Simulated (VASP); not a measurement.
All values below come from PBEsol GGA, VASP's PBE PAW potentials (set 64) (plane waves; VASP 6.6.1).

VASP ran on this input.

File POSCAR:
```
NbN
1
    0.0000000000     2.1950000000     2.1950000000
    2.1950000000     0.0000000000     2.1950000000
    2.1950000000     2.1950000000     0.0000000000
Nb N
1 1
Direct
  0.0000000000   0.0000000000   0.0000000000
  0.5000000000   0.5000000000   0.5000000000
```

**KPOINTS**
```
Automatic
0
G
  13 13 13
0 0 0
```

**INCAR**
```
# general
SYSTEM =NbN
PREC   =Accurate
ENCUT  =520
LREAL  =F
LASPH  =T

# electronic loop
EDIFF  =1E-6
NELM   =100
ALGO   =Normal
LMAXMIX=4

# smearing
ISMEAR =1
SIGMA  =0.1

# functional
GGA    =PS

# ions
IBRION =2
NSW    =60
ISIF   =3
EDIFFG =-0.01

# output
LWAVE  =F
LCHARG =F
```

POTCAR, in this order: Nb_sv N (PBE.64 set). Program: vasp_std.

What VASP printed:

File OSZICAR:
```
       N       E                     dE             d eps       ncg     rms          rms(c)
DAV:   1     0.164666946262E+03    0.16467E+03   -0.10497E+04  2184   0.146E+03
DAV:   2    -0.155581683208E+02   -0.18023E+03   -0.17387E+03  2544   0.500E+02
DAV:   3    -0.246183291196E+02   -0.90602E+01   -0.85755E+01  3112   0.952E+01
DAV:   4    -0.251370762354E+02   -0.51875E+00   -0.51717E+00  3245   0.224E+01
DAV:   5    -0.251534640765E+02   -0.16388E-01   -0.16380E-01  3237   0.315E+00    0.127E+01
DAV:   6    -0.220709449908E+02    0.30825E+01   -0.14556E+01  3538   0.373E+01    0.463E+00
DAV:   7    -0.219296876707E+02    0.14126E+00   -0.75033E-01  3058   0.958E+00    0.278E+00
DAV:   8    -0.219091758534E+02    0.20512E-01   -0.18579E-01  2964   0.448E+00    0.689E-01
DAV:   9    -0.219065548831E+02    0.26210E-02   -0.34432E-02  3079   0.184E+00    0.448E-01
DAV:  10    -0.219064037907E+02    0.15109E-03   -0.23150E-03  2926   0.611E-01    0.127E-01
DAV:  11    -0.219063206358E+02    0.83155E-04   -0.54892E-04  2856   0.229E-01    0.343E-02
DAV:  12    -0.219063198079E+02    0.82790E-06   -0.30495E-05  3099   0.667E-02    0.742E-03
DAV:  13    -0.219063198727E+02   -0.64804E-07   -0.15028E-06  2198   0.162E-02
   1 F= -.21906320E+02 E0= -.21906550E+02  d E =-.219063E+02
       N       E                     dE             d eps       ncg     rms          rms(c)
DAV:   1    -0.219963385524E+02   -0.90019E-01   -0.34094E+00  2244   0.274E+01    0.264E+00
DAV:   2    -0.219138630068E+02    0.82476E-01   -0.23348E-01  2758   0.713E+00    0.947E-01
DAV:   3    -0.218965530900E+02    0.17310E-01   -0.10310E-01  3668   0.338E+00    0.448E-01
DAV:   4    -0.218982288555E+02   -0.16758E-02   -0.29885E-03  2940   0.617E-01    0.234E-01
DAV:   5    -0.218999533838E+02   -0.17245E-02   -0.56192E-03  3880   0.477E-01    0.808E-02
DAV:   6    -0.218999585764E+02   -0.51926E-05   -0.50339E-05  2469   0.631E-02    0.823E-02
DAV:   7    -0.218999190428E+02    0.39534E-04   -0.43632E-05  4237   0.776E-02    0.789E-02
DAV:   8    -0.218999426190E+02   -0.23576E-04   -0.18346E-05  3050   0.540E-02    0.686E-02
DAV:   9    -0.218999425598E+02    0.59234E-07   -0.81353E-06  2498   0.368E-02
   2 F= -.21899943E+02 E0= -.21900150E+02  d E =0.637731E-02
       N       E                     dE             d eps       ncg     rms          rms(c)
DAV:   1    -0.219543051321E+02   -0.54363E-01   -0.16745E+00  2284   0.193E+01    0.176E+00
DAV:   2    -0.219154840991E+02    0.38821E-01   -0.12096E-01  2775   0.506E+00    0.683E-01
DAV:   3    -0.219064523894E+02    0.90317E-02   -0.48156E-02  3824   0.233E+00    0.277E-01
DAV:   4    -0.219071675089E+02   -0.71512E-03   -0.13306E-03  3010   0.379E-01    0.156E-01
DAV:   5    -0.219078606691E+02   -0.69316E-03   -0.15764E-03  3855   0.219E-01    0.532E-02
DAV:   6    -0.219079287548E+02   -0.68086E-04   -0.87923E-05  2784   0.136E-01    0.317E-02
DAV:   7    -0.219079320639E+02   -0.33091E-05   -0.54609E-05  3655   0.416E-02    0.444E-03
DAV:   8    -0.219079311917E+02    0.87223E-06   -0.92332E-07  1686   0.136E-02
   3 F= -.21907931E+02 E0= -.21908154E+02  d E =-.161132E-02
       N       E                     dE             d eps       ncg     rms          rms(c)
DAV:   1    -0.219079662558E+02   -0.34192E-04   -0.11114E-03  2334   0.495E-01    0.449E-02
DAV:   2    -0.219079395834E+02    0.26672E-04   -0.78177E-05  2763   0.130E-01    0.166E-02
DAV:   3    -0.219079339639E+02    0.56195E-05   -0.31906E-05  3884   0.594E-02    0.761E-03
DAV:   4    -0.219079348610E+02   -0.89716E-06   -0.76332E-07  1553   0.978E-03
   4 F= -.21907935E+02 E0= -.21908158E+02  d E =-.161499E-02
```

### OUTCAR
```
------------------------ aborting loop because EDIFF is reached ----------------------------------------
  FORCE on cell =-STRESS in cart. coord.  units (eV):
  Direction    XX          YY          ZZ          XY          YZ          ZX
  --------------------------------------------------------------------------------------
  Total       -0.0045281     -0.0045281     -0.0045281     -0.0000000      0.0000000      0.0000000
  in kB       -0.3459796     -0.3459796     -0.3459796     -0.0000000      0.0000000      0.0000000
  external PRESSURE =      -0.3459796 kB  Pullay stress =       0.0000000 kB
  volume of cell :       20.97
      direct lattice vectors                 reciprocal lattice vectors
     0.000000000  2.188674713  2.188674713    -0.228448749  0.228448749  0.228448749
     2.188674713 -0.000000000  2.188674713     0.228448749 -0.228448749  0.228448749
     2.188674713  2.188674713  0.000000000     0.228448749  0.228448749 -0.228448749
  FREE ENERGIE OF THE ION-ELECTRON SYSTEM (eV)
  ---------------------------------------------------
  free  energy   TOTEN  =       -21.9079348610 eV

  energy  without entropy=      -21.9086032745  energy(sigma->0) =      -21.90815767

 reached required accuracy - stopping structural energy minimisation
```
(Selected blocks of OUTCAR.)

CONTCAR:
```
NbN
   1.00000000000000
     0.0000000000000000    2.1886747133625599    2.1886747133625599
     2.1886747133625599   -0.0000000000000000    2.1886747133625599
     2.1886747133625599    2.1886747133625599    0.0000000000000000
  Nb              N
     1     1
Direct
     0.0000000000000000    1.0000000000000000    0.0000000000000000
     0.5000000000000000    0.5000000000000000    0.5000000000000000
```

File OUTCAR:
```
 val. band max:       14.0718588194   @ k =   0.3077   0.0000   0.0000

 cond. band min:      14.0904681751   @ k =  -0.3077   0.0769   0.0000


 Fermi energy:        14.0816932360

 k-point     1 :       0.0000    0.0000    0.0000
  band No.  band energies     occupation
      1     -42.2430      2.00000
      2     -17.9098      2.00000
      3     -17.9098      2.00000
      4     -17.9098      2.00000
      5      -3.5995      2.00000
      6      10.6880      2.00000
      7      10.6880      2.00000
      8      10.6880      2.00000
      9      11.9836      2.00000
     10      11.9836      2.00000
     11      11.9836      2.00000
     12      13.8730      2.01194
     13      13.8730      2.01194

 k-point     2 :       0.0769    0.0000    0.0000
  band No.  band energies     occupation
      1     -42.2349      2.00000
      2     -17.9796      2.00000
      3     -17.9154      2.00000
      4     -17.9154      2.00000
      5      -3.4650      2.00000
      6       9.9985      2.00000
      7      10.1521      2.00000
      8      10.1521      2.00000
      9      12.2024      2.00000
     10      12.2024      2.00000
     11      12.3485      2.00000
     12      14.4832     -0.00000
     13      14.4832     -0.00000

 k-point     3 :       0.1538    0.0000    0.0000
  band No.  band energies     occupation
      1     -42.2121      2.00000
      2     -18.1686      2.00000
      3     -17.9311      2.00000
      4     -17.9311      2.00000
      5      -3.0880      2.00000
      6       8.7619      2.00000
      7       9.2166      2.00000
      8       9.2166      2.00000
      9      12.6747      2.00000
     10      12.6747      2.00000
     11      12.8346      2.00000
     12      15.7984     -0.00000
     13      15.7984     -0.00000

 k-point     4 :       0.2308    0.0000    0.0000
  band No.  band energies     occupation
      1     -42.1798      2.00000
      2     -18.4252      2.00000
      3     -17.9529      2.00000
...
```

The compound is NbN in the rock salt structure, the cubic δ form, which competes with hexagonal ones. This run relaxes it. Symmetry was kept, so distortions that lower it aren't found. VASP warned that the highest band is occupied, so more bands are needed.
